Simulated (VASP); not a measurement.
Given:

```yaml
crystal:
  lattice:
    - [1.80394, -3.12451, 0.00000]
    - [1.80394, 3.12451, 0.00000]
    - [0.00000, 0.00000, 5.55626]
  atoms:
    - { symbol: Ho, position: [0.33333, 0.66667, 0.25000] }
    - { symbol: Ho, position: [0.66667, 0.33333, 0.75000] }
```

Computed with PBE GGA, VASP's PBE PAW potentials (set 64) (plane waves; VASP). Numerical set-up: 480 eV cut-off, 12×12×6 Γ-centred mesh, first-order Methfessel-Paxton smearing of 0.10 eV, potentials Ho_3.

The 4f electrons are frozen in the core of the lanthanide potential, so the 4f levels and their magnetism are missing.

Each row applies one change to this cell, which was relaxed at other settings and keeps the small stress of the first row; at a fixed cut-off the stress holds a Pulay part, so it need not integrate to ΔE exactly. Stress is in GPa, positive when the cell is compressed.

```csv
change,ΔE (meV/atom),σxx,σyy,σzz,"largest shear component, with its sign (GPa)",largest force (eV/Å)
none,0.0,0.07,0.07,0.24,0.00,0.000
atom 1 (Ho) moved by -0.050 Å along y,0.9,-0.12,0.22,0.28,0.00,0.073
biaxial strain of -2.0 % in the xz plane,10.0,2.46,1.00,2.51,0.00,0.031
isotropic strain of +0.5 %,0.6,-0.58,-0.58,-0.39,0.00,0.000
biaxial strain of -3.0 % in the yz plane,21.8,1.56,3.72,3.78,0.00,0.060
atom 1 (Ho) moved by 0.200 Å along z,42.2,-0.01,-0.01,1.61,0.00,0.851
```

Failed runs are left out, and for metals the shear rows, which the mesh's noise covers.

The crystal is elemental Ho, a metal, in the hcp structure.
